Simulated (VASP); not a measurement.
# YbCl2 (P4/mmm) in VASP: single point with PBE

Aim: the single point of YbCl2 with PBE.

All numbers are computed with VASP 6.6.1; they aren't measurements. Logs are shortened: lines on timing, memory, paths and dates and some standing lists are left out, and cuts for length are marked.

### Step 1. The cell of the first run

The structure is tetragonal, space group P4/mmm (No. 123). Conventional cell: a = 5.325 Å, b = 5.325 Å, c = 6.778 Å, α = 90.00°, β = 90.00°, γ = 90.00°. Yb (site symmetry 4/mmm) has 4 Cl at 2.66 Å within 3.5 Å. Cl (site symmetry mmm) has 2 Yb at 2.66 Å within 3.5 Å.

The cell was generated, and may not be a known phase.

### Step 2. Single point, PBE

INCAR reads:

```
SYSTEM = YbCl2
PREC = Accurate
ENCUT = 520
EDIFF = 1E-6
ISMEAR = 0
SIGMA = 0.1
LREAL = .False.
LASPH = .True.
NELM = 100
ALGO = Normal
ISIF = 2
LWAVE = .False.
LCHARG = .True.
GGA = PE
LELF = .True.
LVHAR = .True.
NBANDS = 26
```

KPOINTS reads:

```
Automatic mesh
0
Gamma
  10 10 10
  0 0 0
```

POSCAR reads:

```
YbCl2
1.0
    5.3246895462      0.0000000000      0.0000000000
    0.0000000000      5.3246895462      0.0000000000
    0.0000000000      0.0000000000      6.7777744834
Yb Cl
1 2
Direct
    0.5000000000      0.5000000000      0.5000000000
    0.0000000000      0.5000000000      0.5000000000
    0.5000000000      0.0000000000      0.5000000000
```

Potentials or basis: VASP PAW PBE potentials, release 64 (Yb, Cl).

On the command line:

```console
$ cat potpaw_PBE.64/Yb/POTCAR potpaw_PBE.64/Cl/POTCAR > POTCAR
$ mpirun -np 1 vasp_std > vasp.out
```

OUTCAR:

```text
SYSTEM = YbCl2
   PREC = Accurate
   ENCUT = 520
   EDIFF = 1E-6
   ISMEAR = 0
   LREAL = .False.
   LASPH = .True.
   NELM = 100
   ISIF = 2
   GGA = PE

 ion  position               nearest neighbor table
   1  0.500  0.500  0.500-   2 2.66   3 2.66   3 2.66   2 2.66
   2  0.000  0.500  0.500-   1 2.66   1 2.66
   3  0.500  0.000  0.500-   1 2.66   1 2.66

  LATTYP: Found a simple tetragonal cell.
 ALAT       =     5.3246895462
 C/A-ratio  =     1.2728957106

  Lattice vectors:

 A1 = (   5.3246895462,   0.0000000000,   0.0000000000)
 A2 = (   0.0000000000,   5.3246895462,   0.0000000000)
 A3 = (   0.0000000000,   0.0000000000,   6.7777744834)

Analysis of symmetry for initial positions (statically):
=====================================================================
 Subroutine PRICEL returns:
 Original cell was already a primitive cell.

 Routine SETGRP: Setting up the symmetry group for a
 simple tetragonal supercell.

 Subroutine GETGRP returns: Found 16 space group operations
 (whereof 16 operations were pure point group operations)
 out of a pool of 16 trial point group operations.

The static configuration has the point symmetry D_4h.

Analysis of symmetry for dynamics (positions and initial velocities):
=====================================================================
 Subroutine PRICEL returns:
 Original cell was already a primitive cell.

 Routine SETGRP: Setting up the symmetry group for a
 simple tetragonal supercell.

 Subroutine GETGRP returns: Found 16 space group operations
 (whereof 16 operations were pure point group operations)
 out of a pool of 16 trial point group operations.

The dynamic configuration has the point symmetry D_4h.

 Subroutine INISYM returns: Found 16 space group operations
 (whereof 16 operations are pure point group operations),
 and found     1 'primitive' translations

----------------------------------------------------------------------------------------

                                     Primitive cell

  volume of cell :     192.1656

  direct lattice vectors                    reciprocal lattice vectors
     5.324689546  0.000000000  0.000000000     0.187804376  0.000000000  0.000000000
     0.000000000  5.324689546  0.000000000     0.000000000  0.187804376  0.000000000
     0.000000000  0.000000000  6.777774483     0.000000000  0.000000000  0.147541055

  length of vectors
     5.324689546  5.324689546  6.777774483     0.187804376  0.187804376  0.147541055

  position of ions in fractional coordinates (direct lattice)
     0.500000000  0.500000000  0.500000000
     0.000000000  0.500000000  0.500000000
     0.500000000  0.000000000  0.500000000

  ion indices of the primitive-cell ions
   primitive index   ion index
                 1           1
                 2           2
                 3           3

----------------------------------------------------------------------------------------

 KPOINTS: Automatic mesh

Automatic generation of k-mesh.
 Grid dimensions read from file:
 generate k-points for:   10   10   10

 Generating k-lattice:

  Cartesian coordinates                     Fractional coordinates (reciprocal lattice)
     0.018780438  0.000000000  0.000000000     0.100000000  0.000000000  0.000000000
     0.000000000  0.018780438  0.000000000     0.000000000  0.100000000  0.000000000
     0.000000000  0.000000000  0.014754106     0.000000000  0.000000000  0.100000000

  Length of vectors
     0.018780438  0.018780438  0.014754106

  Shift w.r.t. Gamma in fractional coordinates (k-lattice)
     0.000000000  0.000000000  0.000000000

 Subroutine IBZKPT returns following result:
 ===========================================

 Found    126 irreducible k-points:

 Following reciprocal coordinates:
            Coordinates               Weight
  0.000000  0.000000  0.000000      1.000000
  0.100000  0.000000  0.000000      4.000000
  0.200000  0.000000  0.000000      4.000000
  0.300000  0.000000  0.000000      4.000000
  0.400000  0.000000  0.000000      4.000000
  0.500000  0.000000  0.000000      2.000000
[... 16 lines left out ...]
  0.100000  0.000000  0.100000      8.000000
  0.200000  0.000000  0.100000      8.000000
 [... further k-points ...]
   k-points           NKPTS =    126   k-points in BZ     NKDIM =    126   number of bands    NBANDS=     26
   number of dos      NEDOS =    301   number of ions     NIONS =      3
   total plane-waves  NPLWV =  80000
   dimension x,y,z NGX =    40 NGY =   40 NGZ =   50
   dimension x,y,z NGXF=    80 NGYF=   80 NGZF=  100
   ions per type =               1   2
   NGX,Y,Z   is equivalent  to a cutoff of  12.49, 12.49, 12.26 a.u.
   NGXF,Y,Z  is equivalent  to a cutoff of  24.98, 24.98, 24.53 a.u.
 SYSTEM =  YbCl2
   PREC   = accura    normal or accurate (medium, high low for compatibility)
   ISTART =      0    job   : 0-new  1-cont  2-samecut
   ICHARG =      2    charge: 1-file 2-atom 10-const
   ISPIN  =      1    spin polarized calculation?
   LNONCOLLINEAR =      F non collinear calculations
   LSORBIT =      F    spin-orbit coupling
   LASPH  =      T    aspherical Exc in radial PAW
   ENCUT  =  520.0 eV  38.22 Ry    6.18 a.u.   9.90  9.90 12.60*2*pi/ulx,y,z
   NELM   =    100;   NELMIN=  2; NELMDL= -5     # of ELM steps
   EDIFF  = 0.1E-05   stopping-criterion for ELM
   LREAL  =      F    real-space projection
   EDIFFG = 0.1E-04   stopping-criterion for IOM
   NSW    =      0    number of steps for IOM
   IBRION =     -1    ionic relax: 0-MD 1-quasi-New 2-CG
   NFREE  =      0    steps in history (QN), initial steepest desc. (CG)
   ISIF   =      2    stress and relaxation
   ISYM   =      2    0-nonsym 1-usesym 2-fastsym
   POTIM  = 0.5000    time-step for ionic-motion
   TEBEG  =    0.0;   TEEND  =   0.0 temperature during run
   PSTRESS=    0.0 pullay stress
   NELECT =      38.0000    total number of electrons
   NUPDOWN=      -1.0000    fix difference up-down
   EMIN   =  10.00;   EMAX   =-10.00  energy-range for DOS
   EFERMI =   0.00;   METHOD = LEGACY
   ISMEAR =     0;   SIGMA  =   0.10  broadening in eV -4-tet -1-fermi 0-gaus
   EFERMI_NEDOS =   21; number of points for ismear=-14 and -15
   IALGO  =     38    algorithm
   IMIX   =      4    mixing-type and parameters
     AMIX     =   0.40;   BMIX     =  1.00
     AMIX_MAG =   1.60;   BMIX_MAG =  1.00
  volume/ion in A,a.u.               =      64.06       432.27
  Fermi-wavevector in a.u.,A,eV,Ry     =   0.953771  1.802366 12.376937  0.909679
  Thomas-Fermi vector in A             =   2.082457
   LORBIT       =      0    0 simple, 1 ext, 2 COOP (PROOUT), +10 PAW based schemes
   GGA     = PE    functional components
   LHFCALC =     F    Hartree Fock is set to
   AEXX    =    0.0000 exact exchange contribution
   IVDW    =     0    specifies the selected vdW correction
   LEPSILON=     F    determine dielectric tensor
   LRPA    =     F    only Hartree local field effects (RPA)
 non-spin polarized calculation
 Gauss-broadening in eV      SIGMA  =   0.10
  energy-cutoff  :      520.00
  volume of cell :      192.17
 maximum number of plane-waves:      5204
 NGX is ok and might be reduce to    40
   NGX = 19   NGY = 19   NGZ = 25

 number of electron      38.0000015 magnetization

 Free energy of the ion-electron system (eV)
  ---------------------------------------------------
  ext. energy  EPLUGINS =         0.00000000
  ---------------------------------------------------
  free energy    TOTEN  =       -12.81541985 eV

  energy without entropy =      -12.80872704  energy(sigma->0) =      -12.81207344

 E-fermi :  -0.0246     XC(G=0):  -4.9278

 val. band max:       -0.0665680599   @ k =   0.1000   0.0000   0.0000
 cond. band min:      -0.0229554888   @ k =   0.1000   0.0000   0.1000
 fundamental gap:      0.0436125711
 Fermi energy:        -0.0245506000

 k-point     1 :       0.0000    0.0000    0.0000
  band No.  band energies     occupation
      1     -52.1932      2.00000
      2     -24.9068      2.00000
      3     -24.6636      2.00000
      4     -24.6636      2.00000
      5     -16.7586      2.00000
      6     -16.5007      2.00000
[... 18 lines left out ...]
     25       3.4701      0.00000
     26       3.8805      0.00000

 k-point     2 :       0.1000    0.0000    0.0000
  band No.  band energies     occupation
      1     -52.1932      2.00000
      2     -24.9068      2.00000
      3     -24.6677      2.00000
      4     -24.6635      2.00000
      5     -16.7409      2.00000
      6     -16.4933      2.00000
[... 18 lines left out ...]
     25       3.4749      0.00000
     26       4.0336      0.00000

 k-point     3 :       0.2000    0.0000    0.0000
  band No.  band energies     occupation
      1     -52.1931      2.00000
      2     -24.9067      2.00000
      3     -24.6786      2.00000
      4     -24.6634      2.00000
      5     -16.6992      2.00000
      6     -16.4686      2.00000
[... 18 lines left out ...]
     25       3.6066      0.00000
     26       4.0648      0.00000

 k-point     4 :       0.3000    0.0000    0.0000
  band No.  band energies     occupation
      1     -52.1931      2.00000
      2     -24.9065      2.00000
      3     -24.6919      2.00000
      4     -24.6632      2.00000
      5     -16.6592      2.00000
      6     -16.4247      2.00000
[... 18 lines left out ...]
     25       3.6661      0.00000
     26       4.0247      0.00000

 k-point     5 :       0.4000    0.0000    0.0000
  band No.  band energies     occupation
      1     -52.1931      2.00000
      2     -24.9064      2.00000
      3     -24.7025      2.00000
      4     -24.6631      2.00000
      5     -16.6363      2.00000
      6     -16.3783      2.00000
[... 18 lines left out ...]
     25       3.6951      0.00000
     26       3.9147      0.00000

 k-point     6 :       0.5000    0.0000    0.0000
  band No.  band energies     occupation
      1     -52.1931      2.00000
      2     -24.9063      2.00000
      3     -24.7066      2.00000
      4     -24.6631      2.00000
      5     -16.6294      2.00000
      6     -16.3583      2.00000
[... 427 lines left out ...]
 k-point    21 :       0.5000    0.5000    0.0000
  band No.  band energies     occupation
      1     -52.1930      2.00000
      2     -24.9058      2.00000
      3     -24.7060      2.00000
      4     -24.7060      2.00000
      5     -16.3544      2.00000
      6     -16.3544      2.00000
[... 18 lines left out ...]
     25       3.6109      0.00000
     26       4.3398      0.00000

 k-point    22 :       0.0000    0.0000    0.1000
  band No.  band energies     occupation
      1     -52.1932      2.00000
      2     -24.9068      2.00000
      3     -24.6636      2.00000
      4     -24.6636      2.00000
      5     -16.7586      2.00000
      6     -16.5007      2.00000
[... 18 lines left out ...]
     25       3.4286      0.00000
     26       3.8807      0.00000

 k-point    23 :       0.1000    0.0000    0.1000
  band No.  band energies     occupation
      1     -52.1932      2.00000
      2     -24.9068      2.00000
      3     -24.6677      2.00000
      4     -24.6635      2.00000
      5     -16.7409      2.00000
      6     -16.4933      2.00000
[... 18 lines left out ...]
     25       3.4776      0.00000
     26       3.9843      0.00000

 k-point    24 :       0.2000    0.0000    0.1000
  band No.  band energies     occupation
      1     -52.1931      2.00000
      2     -24.9067      2.00000
      3     -24.6786      2.00000
      4     -24.6634      2.00000
      5     -16.6992      2.00000
      6     -16.4686      2.00000
[... 18 lines left out ...]
     25       3.5771      0.00000
     26       3.9718      0.00000

 [... further k-points ...]
[... 5 lines left out ...]
  --------------------------------------------------------------------------------------
  -------------------------------------------------------------------------------------
  Total       -0.3276422     -0.3276422     -0.1883071      0.0000000      0.0000000      0.0000000
  in kB       -2.7317112     -2.7317112     -1.5700073      0.0000000      0.0000000      0.0000000
  external PRESSURE =      -2.3444766 kB  Pullay stress =       0.0000000 kB

 VOLUME and BASIS-vectors are now :
 -----------------------------------------------------------------------------
  energy-cutoff  :      520.00
  volume of cell :      192.17
      direct lattice vectors                 reciprocal lattice vectors
     5.324689546  0.000000000  0.000000000     0.187804376  0.000000000  0.000000000
     0.000000000  5.324689546  0.000000000     0.000000000  0.187804376  0.000000000
     0.000000000  0.000000000  6.777774483     0.000000000  0.000000000  0.147541055

 POSITION                                       TOTAL-FORCE (eV/Angst)
 -----------------------------------------------------------------------------------
      2.66234      2.66234      3.38889         0.000000      0.000000      0.000000
      0.00000      2.66234      3.38889         0.000000      0.000000      0.000000
      2.66234      0.00000      3.38889         0.000000      0.000000      0.000000
 -----------------------------------------------------------------------------------
    total drift:                               -0.000000      0.000000     -0.000000

  FREE ENERGIE OF THE ION-ELECTRON SYSTEM (eV)
  ---------------------------------------------------
  free  energy   TOTEN  =       -12.8154198484 eV

  energy  without entropy=      -12.8087270389  energy(sigma->0) =      -12.81207344
```

It took 30 min on 1 thread of Intel Xeon Platinum 8259CL at 2.50GHz (Skylake/Cascade Lake), shared host; peak memory 0.76 GiB.

Results:

```
Free energy            : -12.8154 eV
Pressure               : -0.2 GPa
Band gap on the k mesh : zero (filled and empty bands touch)
```

Stress tensor (GPa, compression positive):
```
-0.27  0.00  0.00
 0.00 -0.27  0.00
 0.00  0.00 -0.16
```

Caveat: spin-orbit coupling is left out, which moves the levels of the heavy elements. With open d or f shells a metallic result of PBE can be an artefact of self-interaction; +U or a hybrid may open a gap.

The gap in the log of VASP goes by the Fermi energy; the results here count the filled bands.